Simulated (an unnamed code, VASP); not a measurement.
# Si81C121 (amorphous Si0.40C0.60): VASP beside the unnamed code

One calculation is typed for both programs; each brings its own data sets. How far apart do they land? Of the first pair: The structure shown is the start of the unnamed-code relaxation below; VASP solves that cell, so the two are compared at the walk's first step.

Program: the unnamed code. Level of theory: plane waves, with VASP 6.6.1 beside it; PBEsol. Results are calculated unless marked as measured.

## Step 1: The structure

The cell holds 202 atoms: 81 Si and 121 C. Cell: a = 12.845 Å, b = 13.145 Å, c = 13.225 Å, α = 89.6°, β = 90.9°, γ = 89.8°. As first built, before any earlier steps moved the atoms or strained the cell (in the runner's words): 202 atoms (81 Si, 121 C) placed at random at 2.88 g/cm^3, melted at 4500 K for 10 ps at fixed volume with the Erhart-Albe potential (Erhart and Albe, Phys. Rev. B 71, 035211 (2005)). Quenched from 4500 K to 700 K at 100 K/ps and fixed volume, held 5 ps, then minimised at fixed cell.

## Step 2: unnamed code: relaxation, PBEsol

The unnamed code runs on its PAW soft_1 files.

The two programs are compared at the cell with which this relaxation starts, whose forces are those of its first step.

The input, input.yaml:

```yaml
crystal:
  lattice:
    - [12.84426, 0.02195, -0.09969]
    - [0.02195, 13.14474, 0.04486]
    - [-0.09969, 0.04486, 13.22481]
  atoms:
    - { symbol: Si, position: [0.19369, 0.2061, 0.2155] }
    - { symbol: Si, position: [0.92435, 0.86765, 0.17914] }
    - { symbol: Si, position: [0.64472, 0.48841, 0.26771] }
    - { symbol: Si, position: [0.57204, 0.85569, 0.92417] }
    - { symbol: Si, position: [0.31077, 0.21718, 0.97426] }
    - { symbol: Si, position: [0.55069, 0.63355, 0.99265] }
    - { symbol: Si, position: [0.03819, 0.47653, 0.62034] }
    - { symbol: Si, position: [0.40824, 0.82267, 0.07463] }
    - { symbol: Si, position: [0.59034, 0.71738, 0.4109] }
    - { symbol: Si, position: [0.60509, 0.87591, 0.58122] }
    - { symbol: Si, position: [0.38835, 0.86331, 0.24656] }
    - { symbol: Si, position: [0.35867, 0.03664, 0.28092] }
    - { symbol: Si, position: [0.06601, 0.72712, 0.00065] }
    - { symbol: Si, position: [0.88475, 0.23124, 0.84831] }
    - { symbol: Si, position: [0.07023, 0.25609, 0.07564] }
    - { symbol: Si, position: [0.68053, 0.10771, 0.60727] }
    - { symbol: Si, position: [0.45025, 0.04936, 0.00438] }
    - { symbol: Si, position: [0.86046, 0.18105, 0.51555] }
    - { symbol: Si, position: [0.41283, 0.76989, 0.48923] }
    - { symbol: Si, position: [0.77011, 0.57436, 0.92231] }
    - { symbol: Si, position: [0.40717, 0.42227, 0.17748] }
    - { symbol: Si, position: [0.46908, 0.44239, 0.46841] }
    - { symbol: Si, position: [0.6841, 0.39077, 0.07547] }
    - { symbol: Si, position: [0.18154, 0.584, 0.84033] }
    - { symbol: Si, position: [0.92746, 0.67503, 0.6029] }
    - { symbol: Si, position: [0.4841, 0.06323, 0.70879] }
    - { symbol: Si, position: [0.16373, 0.71545, 0.6111] }
    - { symbol: Si, position: [0.46667, 0.42493, 0.97787] }
    - { symbol: Si, position: [0.10414, 0.48772, 0.37459] }
    - { symbol: Si, position: [0.01944, 0.64742, 0.15656] }
[... 166 atom lines left out ...]
    - { symbol: C, position: [0.11877, 0.85633, 0.27798] }
    - { symbol: C, position: [0.10211, 0.93598, 0.63285] }
    - { symbol: C, position: [0.79708, 0.15796, 0.05109] }
    - { symbol: C, position: [0.27598, 0.24872, 0.724] }
    - { symbol: C, position: [0.60756, 0.23224, 0.78646] }
    - { symbol: C, position: [0.40933, 0.35486, 0.57237] }
kpoints:
  mp_grid: { grid: [1, 1, 1] }
hamiltonian:
  xc: pbesol
  pseudopotentials: { kind: paw, paw: { folder: soft_1 }, xc_functional: pbe }
scf:
  occupations: { method: fermi_dirac, width: 0.05 }
output:
  forces: true
  eigenvalues: true
  stress: true
relax:
  f_tol: 0.05
  max_steps: 70
```

Run with:

```console
> dft run input.yaml --threads 8 --pin off --max-ram 15872MiB --backend cpu --events-out ev --progress --plain --runs-dir out
```

Numbers of over 12 decimals in the logs are rounded to 6 here.

The program printed:

```text
Warning: output.stress: scf.convergence.dr2_threshold = 1e-7 eV (the SCF's general default) is looser than the 1.08e-8 eV advised for a printed stress (1e-10 eV for each atom of the cell: 202, of which 108 are counted). What an SCF threshold leaves in a stress goes as its square root, and in the free energy as the threshold itself, and one threshold admits the most on a small cell: [figures from the program's tests c [...]
Engine: dft, aarch64-unknown-linux-gnu
Pseudopotentials: kind: paw
Pseudopotential: Si, paw, valence charge 4, recommended cutoff 420 eV (normal), soft_1/Si.paw
Pseudopotential: C, paw, valence charge 4, recommended cutoff 420 eV (normal), soft_1/C.paw
Functional definition: PBEsol
  exchange = pbesol_x
  correlation = pbesol_c
Crystal: 202 atoms, lattice volume = 2232.641 Å³
Basis set: ecut = 420 eV, 43627 PW (Γ), exchange–correlation on 180×180×180 points (8 copies of the dense FFT grid, shifted against one another)
Bands: 606, of which v1, the nominal top of the filled ones, is band 404 counted from 1 (403 counted from 0)
Symmetry: 1 space group operations
Space group: P1 (ITA 1), of the structure as read, at distance tolerance 1.3e-4 Å
k-points: 1
Non-local potential: Si, projectors of the file, l = 0: 2, l = 1: 2, l = 2: 1
Non-local potential: C, projectors of the file, l = 0: 2, l = 1: 2, l = 2: 1
PAW form: soft (Blöchl's): semilocal exchange-correlation on the pseudo side does not see the compensation charge
PAW frozen core: Si, regenerated for the run's functional, and the local potential with it (the file was generated under x = pbe(κ = 0.804, μ = 0.219515), c = pbe(β = 0.066725))
PAW frozen core: C, regenerated for the run's functional, and the local potential with it (the file was generated under x = pbe(κ = 0.804, μ = 0.219515), c = pbe(β = 0.066725))
PAW one-centre angular grid: Si, 110 points (default); XC on 64 Gauss nodes
PAW one-centre angular grid: C, 110 points (default); XC on 64 Gauss nodes
Initial density: superposition of atomic densities (chi_scale 0.1, normalization cell, long waves 2 % of neutral atoms (reshape's long-wave potential 1.02 eV rms, cloud 1.87 Å wide))
Initial wavefunctions: pseudopotential atomic-orbital guess
Functional: x = pbesol(κ = 0.804, μ = 0.123457), c = pbesol(β = 0.046)
SCF iter   1: F=—  HF=-80166.375564 eV  |F-HF|=—  |Δ(HF+E_count)|=         —  Δρ=9.43e-2  dr2=4.04e2  ethr=3.10e-3  ⟨swp⟩=6.0  Hψ=2804  notcnv=0  defer=87
preconditioner: auto → Kerker (q_TF=auto, 2.303 Å⁻¹)  [metal: Δε(μ)=0.047 eV  Ē_g=11.315 eV  σ=0.050 eV  W_gap=0.23  n_scr=460 (ndim 8)  ℏωp=22.3 eV  f_vac=0.000  D(μ)=24.82/eV (n_scr^D=92)]
SCF iter   2: F=—  HF=-80114.640647 eV  |F-HF|=—  |Δ(HF+E_count)|=    5.17e1  Δρ=5.12e-2  dr2=1.76e2  ethr=3.10e-3  ⟨swp⟩=2.0  Hψ=1108  notcnv=0  defer=164
preconditioner: auto → Resta (q_TF=auto, 2.303 Å⁻¹)  ε∞=5.0  [insulator: Δε(μ)=0.139 eV  Ē_g=11.142 eV  σ=0.050 eV  W_gap=0.60  n_scr=460 (ndim 8)  ℏωp=22.3 eV  f_vac=0.000  D(μ)=17.73/eV (n_scr^D=80)  ε∞_Penn≈5.0]
SCF iter   3: F=—  HF=-80084.744834 eV  |F-HF|=—  |Δ(HF+E_count)|=    2.99e1  Δρ=1.02e-2  dr2=3.98e0  ethr=3.10e-3  ⟨swp⟩=4.0  Hψ=1616  notcnv=0  defer=169
SCF iter   4: F=—  HF=-80084.221997 eV  |F-HF|=—  |Δ(HF+E_count)|=   5.23e-1  Δρ=4.06e-3  dr2=1.37e0  ethr=4.93e-4  ⟨swp⟩=5.0  Hψ=642  notcnv=0  defer=169
SCF iter   5: F=—  HF=-80084.159572 eV  |F-HF|=—  |Δ(HF+E_count)|=   6.24e-2  Δρ=1.76e-3  dr2=2.66e-1  ethr=1.70e-4  ⟨swp⟩=3.0  Hψ=712  notcnv=0  defer=169
SCF iter   6: F=—  HF=-80084.148310 eV  |F-HF|=—  |Δ(HF+E_count)|=   1.13e-2  Δρ=4.31e-4  dr2=7.25e-3  ethr=3.29e-5  ⟨swp⟩=2.0  Hψ=712  notcnv=0  defer=169
SCF iter   7: F=—  HF=-80084.150832 eV  |F-HF|=—  |Δ(HF+E_count)|=   2.52e-3  Δρ=1.34e-4  dr2=8.59e-4  ethr=8.98e-7  ⟨swp⟩=2.0  Hψ=1043  notcnv=0  defer=169
SCF iter   8: F=—  HF=-80084.151139 eV  |F-HF|=—  |Δ(HF+E_count)|=   3.07e-4  Δρ=3.87e-5  dr2=8.86e-5  ethr=1.06e-7  ⟨swp⟩=2.0  Hψ=655  notcnv=0  defer=169
[...]
- { symbol: C, position: [0.917316, 0.575351, 0.319915] }
    - { symbol: C, position: [0.312378, 0.989835, 0.959042] }
    - { symbol: C, position: [0.883952, 0.674020, 0.300779] }
    - { symbol: C, position: [0.276942, 0.864538, 0.722806] }
    - { symbol: C, position: [0.586300, 0.338660, 0.836870] }
    - { symbol: C, position: [0.792186, 0.00644785, 0.276205] }
    - { symbol: C, position: [0.167906, 0.717867, 0.466900] }
    - { symbol: C, position: [0.937976, 0.487479, 0.502878] }
    - { symbol: C, position: [0.961430, 0.580482, 0.824035] }
    - { symbol: C, position: [0.223092, 0.360910, 0.698562] }
    - { symbol: C, position: [0.996725, 0.030557, 0.967457] }
    - { symbol: C, position: [0.471421, 0.394908, 0.833677] }
    - { symbol: C, position: [0.614451, 0.992376, 0.673817] }
    - { symbol: C, position: [0.302492, 0.570330, 0.600801] }
    - { symbol: C, position: [0.135584, 0.412172, 0.201621] }
    - { symbol: C, position: [0.849790, 0.479827, 0.095387] }
    - { symbol: C, position: [0.870706, 0.017236, 0.934195] }
    - { symbol: C, position: [0.954337, 0.424506, 0.726436] }
    - { symbol: C, position: [0.968014, 0.072210, 0.244601] }
    - { symbol: C, position: [0.895932, 0.724022, 0.201928] }
    - { symbol: C, position: [0.967144, 0.565485, 0.423450] }
    - { symbol: C, position: [0.191881, 0.187314, 0.779000] }
    - { symbol: C, position: [0.121142, 0.835290, 0.079272] }
    - { symbol: C, position: [0.056568, 0.635481, 0.775185] }
[...]
- { symbol: C, position: [0.00415453, 0.170523, 0.510794] }
    - { symbol: C, position: [0.134713, 0.361746, 0.611021] }
    - { symbol: C, position: [0.120553, 0.853760, 0.282011] }
    - { symbol: C, position: [0.106277, 0.940407, 0.632787] }
    - { symbol: C, position: [0.797271, 0.157933, 0.050420] }
    - { symbol: C, position: [0.271999, 0.252088, 0.723500] }
    - { symbol: C, position: [0.605010, 0.231888, 0.785111] }
    - { symbol: C, position: [0.408681, 0.357120, 0.572407] }
```

Wall time 4.7 min (8 threads of Arm Neoverse V2, shared host); peak memory 3.5 GiB.

The column dr2 measures how far the density is from self-consistency, as an energy; F and HF (Harris–Foulkes) agree once it is small.

## Step 3: VASP: single point, PBEsol, start cell, pair 1

The same cell, functional, mesh and smearing now go to VASP, with its own data sets.

Lines of VASP's logs that name or quote its potential files are left out.

The input, INCAR:

```
SYSTEM = Si81C121
PREC = Accurate
ENCUT = 520
EDIFF = 1E-06
NELM = 120
ISMEAR = -1
SIGMA = 0.05
LREAL = Auto
ALGO = Normal
GGA = PS
NBANDS = 560
LORBIT = 11
LWAVE = .FALSE.
LCHARG = .FALSE.
ISIF = 2
LASPH = .TRUE.
GGA_COMPAT = .FALSE.
NCORE = 4
```

The input, POSCAR:

```
Si81C121
1.0
   12.8442600000      0.0219500000     -0.0996900000
    0.0219500000     13.1447400000      0.0448600000
   -0.0996900000      0.0448600000     13.2248100000
Si C
81 121
Direct
    0.1936864668      0.2061038253      0.2155012273
    0.9243517129      0.8676530800      0.1791425136
    0.6447212799      0.4884112378      0.2677136485
    0.5720413580      0.8556871824      0.9241675817
    0.3107736175      0.2171798831      0.9742626421
    0.5506935063      0.6335524401      0.9926477184
    0.0381868276      0.4765277603      0.6203363080
    0.4082432491      0.8226705947      0.0746319052
    0.5903427705      0.7173826960      0.4108996260
    0.6050886206      0.8759127045      0.5812202853
    0.3883469884      0.8633122588      0.2465582586
    0.3586661006      0.0366401476      0.2809198579
    0.0660064669      0.7271214278      0.0006473830
    0.8847525793      0.2312426516      0.8483091583
    0.0702274197      0.2560921964      0.0756390962
    0.6805276721      0.1077100311      0.6072684546
    0.4502519841      0.0493596925      0.0043835295
    0.8604638285      0.1810522858      0.5155505171
    0.4128281897      0.7698890518      0.4892333137
    0.7701135069      0.5743606243      0.9223124414
    0.4071720962      0.4222678265      0.1774806634
    0.4690799803      0.4423891897      0.4684087714
    0.6840990521      0.3907721622      0.0754693485
    0.1815405229      0.5839992270      0.8403296206
    0.9274638230      0.6750301598      0.6029029540
    0.4840972848      0.0632327236      0.7087907530
    0.1637320327      0.7154490678      0.6111034791
    0.4666720208      0.4249296106      0.9778711521
    0.1041428355      0.4877167509      0.3745916218
    0.0194403389      0.6474186587      0.1565614029
[... 166 atom lines left out ...]
    0.1187702014      0.8563290591      0.2779794401
    0.1021112861      0.9359766040      0.6328477735
    0.7970818202      0.1579576386      0.0510914793
    0.2759766689      0.2487203017      0.7239994012
    0.6075635488      0.2322437341      0.7864573900
    0.4093322944      0.3548597103      0.5723702140
```

The input, KPOINTS:

```
Automatic mesh
0
Gamma
1 1 1
0 0 0
```

Potentials, in the order of the species: Si and C (PBE family, release 64).

Run with:

```console
> mpirun -np 16 vasp_gam
```

The program printed:

```text
[banner, memory and clock lines left out]
running   16 mpi-ranks, on    1 nodes
[...]
|                                                                             |
|               ----> ADVICE to this user running VASP <----                  |
|                                                                             |
|     You enforced a specific xc type in the INCAR file but a different       |
|     [... a line on the potential file left out ...]
|     I HOPE YOU KNOW WHAT YOU ARE DOING!                                     |
|                                                                             |

 LDA part: xc-table for (Slater+PW92), standard interpolation
 POSCAR, INCAR and KPOINTS ok, starting setup
[...]
entering main loop
       N       E                     dE             d eps       ncg     rms          rms(c)
DAV:   1     0.468748629810E+04    0.46875E+04   -0.41961E+05  1120   0.138E+03
DAV:   2    -0.102527025113E+04   -0.57128E+04   -0.53344E+04  1376   0.280E+02
DAV:   3    -0.161225391119E+04   -0.58698E+03   -0.57179E+03  1408   0.838E+01
DAV:   4    -0.163121841277E+04   -0.18965E+02   -0.18776E+02  1368   0.163E+01
[...]
DAV:  16    -0.152658231372E+04    0.40734E-05   -0.10085E-04  1320   0.140E-02    0.203E-02
DAV:  17    -0.152658231359E+04    0.13168E-06   -0.33264E-05  1328   0.776E-03    0.735E-03
DAV:  18    -0.152658231422E+04   -0.63027E-06   -0.88363E-06  1248   0.381E-03
   1 F= -.15265823E+04 E0= -.15264970E+04  d E =-.170646E+00
```

OUTCAR, selected parts (step 3):

```text
  FREE ENERGIE OF THE ION-ELECTRON SYSTEM (eV)
  ---------------------------------------------------
  free  energy   TOTEN  =     -1526.5823142220 eV

  energy  without entropy=    -1526.4116680605  energy(sigma->0) =    -1526.49699114

[... 1 further part left out ...]
```

The run ends at a pressure of -10.47 GPa, with forces up to 0.76 eV/Å.

## Step 4: Differences

Known differences besides the potentials themselves: the cutoff is 420 eV in the unnamed code and 520 eV in VASP (PREC = Accurate, projectors in real space); the unnamed code makes its cores anew for this functional, VASP keeps those of its PBE data sets. Total energies have different zeros and are not compared.

Forces on 9 of the 202 atoms, those with the largest forces and the largest differences (eV/Å; atoms numbered as in POSCAR):

| atom | unnamed code x, y, z | VASP x, y, z |
| --- | --- | --- |
| C89 | 0.509, 0.448, 0.270 | 0.471, 0.421, 0.260 |
| C111 | -0.323, 0.472, -0.391 | -0.298, 0.437, -0.357 |
| C118 | 0.582, 0.386, 0.046 | 0.551, 0.356, 0.037 |
| C143 | 0.656, 0.127, 0.077 | 0.618, 0.102, 0.084 |
| C153 | 0.607, 0.190, 0.084 | 0.556, 0.172, 0.071 |
| C174 | 0.114, 0.755, 0.253 | 0.101, 0.715, 0.222 |
| C188 | 0.219, -0.695, 0.124 | 0.215, -0.648, 0.120 |
| C189 | 0.125, -0.448, 0.233 | 0.111, -0.401, 0.210 |
| C192 | -0.375, -0.622, -0.120 | -0.347, -0.586, -0.100 |

The forces differ by 15 meV/Å r.m.s., which is 7.4 % of the r.m.s. force of 0.198 eV/Å (both taken over all components).

## Step 5: unnamed code: relaxation, PBEsol

This run makes the geometry at which the two programs are then compared.

The structure compared here is the end of the unnamed-code relaxation.

This is the run of step 2 again, met here at its other cell.

## Step 6: VASP: single point, PBEsol, relaxed atoms in a fixed cell, pair 2

The same cell, functional, mesh and smearing now go to VASP, with its own data sets.

INCAR, as its differences from that of step 3:

```diff
@@ -2,3 +2,3 @@
 PREC = Accurate
-ENCUT = 520
+ENCUT = 600
 EDIFF = 1E-06
```

The input, POSCAR:

```
Si81C121
1.0
   12.8442600000      0.0219500000     -0.0996900000
    0.0219500000     13.1447400000      0.0448600000
   -0.0996900000      0.0448600000     13.2248100000
Si C
81 121
Direct
    0.1960600000      0.1991800000      0.2200000000
    0.9274100000      0.8657400000      0.1817300000
    0.6387600000      0.4877800000      0.2707400000
    0.5737300000      0.8511900000      0.9225700000
    0.3050100000      0.2157100000      0.9698600000
    0.5451000000      0.6312300000      0.9958500000
    0.0344300000      0.4773500000      0.6181200000
    0.4072000000      0.8225400000      0.0743700000
    0.5928400000      0.7197100000      0.4067900000
    0.6055500000      0.8774700000      0.5827400000
    0.3912100000      0.8606300000      0.2461700000
    0.3568100000      0.0325900000      0.2811700000
    0.0677400000      0.7230700000      0.0078600000
    0.8941100000      0.2314100000      0.8515500000
    0.0696200000      0.2563400000      0.0868900000
    0.6814900000      0.1065600000      0.6066900000
    0.4476900000      0.0502700000      0.0029400000
    0.8583000000      0.1800600000      0.5132700000
    0.4106500000      0.7787500000      0.4927200000
    0.7718500000      0.5751700000      0.9207800000
    0.4044400000      0.4204500000      0.1784100000
    0.4708800000      0.4395200000      0.4693000000
    0.6817700000      0.3893300000      0.0730400000
    0.1830700000      0.5872600000      0.8420600000
    0.9285000000      0.6796100000      0.6037500000
    0.4855100000      0.0636700000      0.7090900000
    0.1630300000      0.7166300000      0.6126600000
    0.4647600000      0.4238400000      0.9790700000
    0.1026800000      0.4875900000      0.3741000000
    0.0234800000      0.6514400000      0.1621300000
[... 166 atom lines left out ...]
    0.1205500000      0.8537600000      0.2820100000
    0.1062800000      0.9404100000      0.6327900000
    0.7972700000      0.1579300000      0.0504200000
    0.2720000000      0.2520900000      0.7235000000
    0.6050100000      0.2318900000      0.7851100000
    0.4086800000      0.3571200000      0.5724100000
```

KPOINTS is that of step 3.

Run with:

```console
> mpirun -np 16 vasp_gam
```

The program printed:

```text
[banner, memory and clock lines left out]
running   16 mpi-ranks, on    1 nodes
[...]
[... a notice as in an earlier step ...]

 LDA part: xc-table for (Slater+PW92), standard interpolation
 POSCAR, INCAR and KPOINTS ok, starting setup
[...]
entering main loop
       N       E                     dE             d eps       ncg     rms          rms(c)
DAV:   1     0.512622730088E+04    0.51262E+04   -0.45811E+05  1120   0.155E+03
DAV:   2    -0.980917493046E+03   -0.61071E+04   -0.57131E+04  1384   0.296E+02
DAV:   3    -0.161662707156E+04   -0.63571E+03   -0.61943E+03  1408   0.880E+01
DAV:   4    -0.163736052057E+04   -0.20733E+02   -0.20529E+02  1368   0.171E+01
[...]
DAV:  16    -0.152787660492E+04    0.70392E-06   -0.12288E-04  1288   0.152E-02    0.222E-02
DAV:  17    -0.152787660398E+04    0.94627E-06   -0.34999E-05  1336   0.786E-03    0.856E-03
DAV:  18    -0.152787660484E+04   -0.86361E-06   -0.96688E-06  1264   0.396E-03
   1 F= -.15278766E+04 E0= -.15277913E+04  d E =-.170622E+00
```

Parts of OUTCAR (step 6):

```text
  FREE ENERGIE OF THE ION-ELECTRON SYSTEM (eV)
  ---------------------------------------------------
  free  energy   TOTEN  =     -1527.8766048389 eV

  energy  without entropy=    -1527.7059826359  energy(sigma->0) =    -1527.79129374

[... 1 part as in an earlier step ...]

[... 1 further part left out ...]
[key lines of the parts left out:]
E-fermi :   7.5782
```

The gap is under twice the smearing width, so the edge states are partly filled and the run can't tell a small gap from a semimetal.

## Step 7: Differences

What differs besides the data sets and the points named for the pairs above, as far as they apply: the cutoff is 420 eV in the unnamed code and 600 eV in VASP (PREC = Accurate, projectors in real space). Total energies have different zeros and are not compared.

The two programs side by side:

| quantity | unnamed code | VASP | difference |
| --- | --- | --- | --- |
| pressure (GPa) | -8.44 | -8.24 | -0.20 |

The largest component of a force difference here is 60 meV/Å.

## Step 8: Outcome

| Property | Result |
| --- | --- |
| r.m.s. force difference (single point, PBEsol, start cell, pair 1) | 15 meV/Å |
| r.m.s. force difference (single point, PBEsol, relaxed atoms in a fixed cell, pair 2) | 15 meV/Å |

**Reading.** The r.m.s. force difference is 15 meV/Å (single point, PBEsol, start cell, pair 1), beyond the 12 meV/Å picked in this series as the mark of a large difference. What causes the difference of the single point, PBEsol, start cell, pair 1 pair stays open here. What causes the difference of the single point, PBEsol, relaxed atoms in a fixed cell, pair 2 pair stays open here. How closely two codes agree says nothing of how well the functional describes the real material.

[Lines on the potential files, build, host, timing and source positions are cut from VASP's logs without a mark.]

[Logs are printed without paths, hosts, clocks, repeated set-up lines and the standing remarks that a program may print on its own settings, such as how far it seeks lower states.]

[Hosts, paths, dates, database ids (printed as entryN), source tags and the programs' standing remarks are cut or masked in the printed files.]

[VASP runs that did not converge can be left out without a line of their own.]
